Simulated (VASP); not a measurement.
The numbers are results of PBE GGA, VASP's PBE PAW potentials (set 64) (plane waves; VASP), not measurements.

A VASP calculation is set up with these files.

**POSCAR**
```
Ta2N
1
    2.8916510000     0.0000000000     0.0000000000
   -1.4458250000     2.5042430000     0.0000000000
    0.0000000000     0.0000000000    16.3510660000
N Ta
1 2
Direct
 -0.0010350000  -0.0066330000   0.4978230000
  0.3519290000   0.6837400000   0.5710500000
  0.6491060000   0.3228920000   0.4311270000
```

**INCAR**
```
ALGO=Normal
EDIFF=1E-04
ENCUT=200
GGA=PE
ISIF=2
ISMEAR=1
LASPH=.TRUE.
LCHARG=.FALSE.
LMAXMIX=6
LREAL=.FALSE.
LWAVE=.FALSE.
NELM=100
PREC=Accurate
SIGMA=0.272
SYSTEM=Ta2N
```

**KPOINTS**
```
Automatic mesh
0
Gamma
8 8 1
0 0 0
```

POTCAR, in this order: N Ta_pv (PBE.64 set). Program: vasp_std.

The cell holds a wide vacuum, so values per volume refer to the whole cell. Gaps are read on the run's mesh, which can miss a band edge. Unless said otherwise, spin-orbit coupling is left out, though it shifts the bands of the heavy elements here.

Task: Estimate the energy per atom (σ→0), largest force, band gap (on the k-mesh).

Result: 
| Property | Result |
|---|---|
| energy per atom (σ→0) | -10.101 eV/atom |
| band gap (on the k-mesh) | none (metal, semimetal or under 0.01 eV) |
| largest force | 5.086 eV/Å |

OSZICAR:
```
...
DAV:   8    -0.306471369193E+02   -0.22144E+00   -0.71477E+00  1493   0.161E+01    0.249E+00
DAV:   9    -0.303018458392E+02    0.34529E+00   -0.27604E+00  1603   0.853E+00    0.461E-01
DAV:  10    -0.303055340283E+02   -0.36882E-02   -0.29494E-02  1479   0.132E+00    0.212E-01
DAV:  11    -0.303052938261E+02    0.24020E-03   -0.22191E-03  1561   0.399E-01    0.103E-01
DAV:  12    -0.303050037023E+02    0.29012E-03   -0.59507E-04  1216   0.144E-01    0.291E-02
DAV:  13    -0.303048210164E+02    0.18269E-03   -0.25797E-04  1175   0.637E-02    0.206E-02
DAV:  14    -0.303047538040E+02    0.67212E-04   -0.11171E-04   959   0.376E-02
   1 F= -.30304754E+02 E0= -.30304321E+02  d E =-.129792E-02
```

The cell is a hypothetical sheet with vacuum, built from a generated structure with its atoms displaced and not relaxed, hence large forces. The cutoff of 200 eV is too low for nitrogen, so the energy and forces are what these files give, not converged PBE values.
